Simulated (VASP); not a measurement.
Computed with modified Becke-Johnson potential (mBJ), VASP's LDA PAW potentials (set 64) (plane waves; VASP 6.6.1).

The input files of a VASP run:

POSCAR:
```
HgTe
1
    6.4314702344     0.0000000000     0.0000000000
    0.0000000000     4.5649998338     0.0000000000
    0.0000000000     0.0000000000     4.5649998338
Hg Te
2 2
Direct
  0.0000000000   0.0000000000   0.0000000000
  0.5000000000   0.5000000000   0.5000000000
  0.2500000000   0.0000000000   0.5000000000
  0.7500000000   0.5000000000   0.0000000000
```

INCAR:
```
SYSTEM = HgTe
PREC = Accurate
ENCUT = 400
EDIFF = 1E-6
NELM = 200
ALGO = Normal
LREAL = .FALSE.
LASPH = .TRUE.
ISMEAR = 0
SIGMA = 0.05
METAGGA = MBJ
LMIXTAU = .TRUE.
LMAXMIX = 6
LWAVE = .FALSE.
LCHARG = .FALSE.
LORBIT = 11
ISIF = 0
```

File KPOINTS_OPT:
```
k-points along high-symmetry lines
15
Line-mode
Reciprocal
  0.000000   0.000000   0.000000 ! GAMMA
  0.500000   0.500000   0.000000 ! S

  0.000000   0.000000   0.000000 ! GAMMA
  0.000000   0.000000   0.500000 ! Z

  0.000000   0.000000   0.000000 ! GAMMA
  0.500000   0.000000   0.000000 ! X

  0.000000   0.000000   0.000000 ! GAMMA
  0.000000   0.500000   0.000000 ! Y

  0.000000   0.000000   0.000000 ! GAMMA
  0.500000   0.000000   0.500000 ! U

  0.000000   0.000000   0.000000 ! GAMMA
  0.000000   0.500000   0.500000 ! T

  0.500000   0.500000   0.000000 ! S
  0.500000   0.500000   0.500000 ! R

  0.000000   0.000000   0.500000 ! Z
  0.500000   0.500000   0.500000 ! R
```

### KPOINTS
```
Automatic mesh
0
Gamma
5 7 7
0 0 0
```

POTCAR, in this order: Hg Te (LDA.64 set). Program: vasp_std. Read from the step before: WAVECAR.

What VASP printed:

File OSZICAR:
```
       N       E                     dE             d eps       ncg     rms          rms(c)
DAV:   1    -0.783380215890E+03   -0.78338E+03   -0.41022E+00  1320   0.211E+01    0.839E+00
DAV:   2    -0.783195375198E+03    0.18484E+00   -0.17955E+00  1332   0.887E+00    0.467E+00
DAV:   3    -0.782897397616E+03    0.29798E+00   -0.28535E-01  1416   0.374E+00    0.381E+00
DAV:   4    -0.782137851964E+03    0.75955E+00   -0.13767E+00  1320   0.917E+00    0.390E+00
DAV:   5    -0.782390785251E+03   -0.25293E+00   -0.68621E-01  1320   0.709E+00    0.129E+00
DAV:   6    -0.782223791034E+03    0.16699E+00   -0.14259E-02  1380   0.946E-01    0.301E-01
DAV:   7    -0.782051769858E+03    0.17202E+00   -0.34806E-02  1338   0.104E+00    0.448E-01
DAV:   8    -0.782093605378E+03   -0.41836E-01   -0.12469E-02  1410   0.643E-01    0.110E-01
DAV:   9    -0.782049376777E+03    0.44229E-01   -0.25789E-03  1332   0.280E-01    0.127E-01
DAV:  10    -0.782092697091E+03   -0.43320E-01   -0.11149E-03  1386   0.247E-01    0.144E-01
DAV:  11    -0.782083214217E+03    0.94829E-02   -0.21874E-04  1368   0.131E-01    0.541E-02
DAV:  12    -0.782074259823E+03    0.89544E-02   -0.20191E-04  1410   0.105E-01    0.408E-02
DAV:  13    -0.782070495139E+03    0.37647E-02   -0.57881E-05  1344   0.534E-02    0.191E-02
DAV:  14    -0.782069196842E+03    0.12983E-02   -0.17622E-05  1476   0.269E-02    0.127E-02
DAV:  15    -0.782066820658E+03    0.23762E-02   -0.42340E-06  1200   0.145E-02    0.701E-03
DAV:  16    -0.782067449289E+03   -0.62863E-03   -0.20116E-06   936   0.135E-02    0.867E-04
DAV:  17    -0.782067693124E+03   -0.24384E-03   -0.27391E-07   732   0.403E-03    0.131E-03
DAV:  18    -0.782067678555E+03    0.14570E-04   -0.13103E-07   696   0.253E-03    0.811E-04
DAV:  19    -0.782067865904E+03   -0.18735E-03   -0.92594E-08   708   0.197E-03    0.447E-04
DAV:  20    -0.782067679666E+03    0.18624E-03   -0.83233E-08   696   0.189E-03    0.186E-03
DAV:  21    -0.782067810455E+03   -0.13079E-03   -0.18308E-08   708   0.955E-04    0.106E-03
DAV:  22    -0.782067805889E+03    0.45653E-05   -0.78285E-09   696   0.562E-04    0.889E-04
DAV:  23    -0.782067868117E+03   -0.62228E-04   -0.32682E-09   714   0.311E-04    0.532E-04
DAV:  24    -0.782067883655E+03   -0.15539E-04   -0.10862E-09   696   0.252E-04    0.358E-04
DAV:  25    -0.782067921743E+03   -0.38088E-04   -0.28821E-10   708   0.124E-04    0.874E-05
DAV:  26    -0.782067931522E+03   -0.97794E-05   -0.16762E-10   696   0.945E-05    0.475E-05
DAV:  27    -0.782067940428E+03   -0.89055E-05   -0.50112E-11   702   0.528E-05    0.450E-05
DAV:  28    -0.782067935109E+03    0.53186E-05   -0.17454E-11   696   0.383E-05    0.984E-06
DAV:  29    -0.782067935254E+03   -0.14510E-06   -0.66473E-12   696   0.161E-05
   1 F= -.78206794E+03 E0= -.78206784E+03  d E =-.184202E-03
       N       E                     dE             ncg
       N       E                     dE             ncg
       N       E                     dE             ncg
       N       E                     dE             ncg
```

File OUTCAR:
```
------------------------ aborting loop because EDIFF is reached ----------------------------------------
  volume of cell :      134.03
      direct lattice vectors                 reciprocal lattice vectors
     6.431470234  0.000000000  0.000000000     0.155485443  0.000000000  0.000000000
     0.000000000  4.564999834  0.000000000     0.000000000  0.219058058  0.000000000
     0.000000000  0.000000000  4.564999834     0.000000000  0.000000000  0.219058058
 POSITION                                       TOTAL-FORCE (eV/Angst)
 -----------------------------------------------------------------------------------
      0.00000      0.00000      0.00000         0.000000     -0.000000      0.000000
      3.21574      2.28250      2.28250         0.000000     -0.000000      0.000000
      1.60787      0.00000      2.28250        -0.000000      0.000000     -0.000000
      4.82360      2.28250      0.00000        -0.000000      0.000000     -0.000000
 -----------------------------------------------------------------------------------
    total drift:                               -0.000001     -0.000000     -0.000000
  FREE ENERGIE OF THE ION-ELECTRON SYSTEM (eV)
  ---------------------------------------------------
  free  energy   TOTEN  =      -782.0679352544 eV

  energy  without entropy=     -782.0677510520  energy(sigma->0) =     -782.06784315

     CMBJ =    1.0000

     CMBJA=   -0.0120

     CMBJB=    1.0230

     CMBJE=    0.5000

    CMBJ =    1.2618

 total charge

# of ion       s       p       d       tot
------------------------------------------
    1        0.665   0.401   9.331  10.397
    2        0.665   0.401   9.331  10.397
    3        1.354   2.101   0.037   3.492
    4        1.354   2.101   0.037   3.492
--------------------------------------------------
tot          4.038   5.003  18.736  27.777
```
(Selected blocks of OUTCAR.)

File OUTCAR:
```
 val. band max:        3.4820390599   @ k =   0.0000   0.0000   0.0000

 cond. band min:       3.5595861663   @ k =   0.0000   0.0000   0.0000


 Fermi energy:         3.5284923704

 k-point     1 :       0.0000    0.0000    0.0000
  band No.  band energies     occupation
      1      -8.3204      2.00000
      2      -7.6116      2.00000
      3      -3.9201      2.00000
      4      -3.9201      2.00000
      5      -3.9192      2.00000
      6      -3.6654      2.00000
      7      -3.5865      2.00000
      8      -3.5865      2.00000
      9      -3.3635      2.00000
     10      -3.3617      2.00000
     11      -3.2995      2.00000
     12      -2.8714      2.00000
     13      -1.6549      2.00000
     14       1.3083      2.00000
     15       1.3083      2.00000
     16       3.4694      1.90518
     17       3.4694      1.90518
     18       3.4820      1.81112
     19       3.5596      0.37915
     20       5.8140      0.00000
     21       6.6052      0.00000
     22       8.0981      0.00000

 k-point     2 :       0.2000    0.0000    0.0000
  band No.  band energies     occupation
      1      -8.2576      2.00000
      2      -7.6839      2.00000
      3      -3.9028      2.00000
      4      -3.8932      2.00000
      5      -3.8932      2.00000
      6      -3.6738      2.00000
      7      -3.6245      2.00000
      8      -3.6245      2.00000
      9      -3.3709      2.00000
     10      -3.3575      2.00000
     11      -3.3057      2.00000
     12      -3.1166      2.00000
     13      -1.1482      2.00000
     14       1.4730      2.00000
     15       1.4730      2.00000
     16       2.2509      2.00000
     17       3.1846      2.00000
     18       3.1846      2.00000
     19       4.7454      0.00000
     20       5.8243      0.00000
     21       6.7605      0.00000
     22       7.7204      0.00000

 k-point     3 :       0.4000    0.0000    0.0000
  band No.  band energies     occupation
      1      -8.0882      2.00000
...
```

mBJ is a potential without an energy functional, so only the levels count. Spin-orbit coupling is left out, so the small gap at Γ isn't that of real HgTe, which is a semimetal with inverted bands.

The compound is HgTe in the zinc blende structure. This is a periodic bulk cell without vacuum, standing for a (110) film at zero nominal in-plane strain. It is slightly tetragonal (axis ratio 1.409, where cubic zinc blende has √2), which splits the top valence levels at Γ that would be threefold in the cubic crystal.
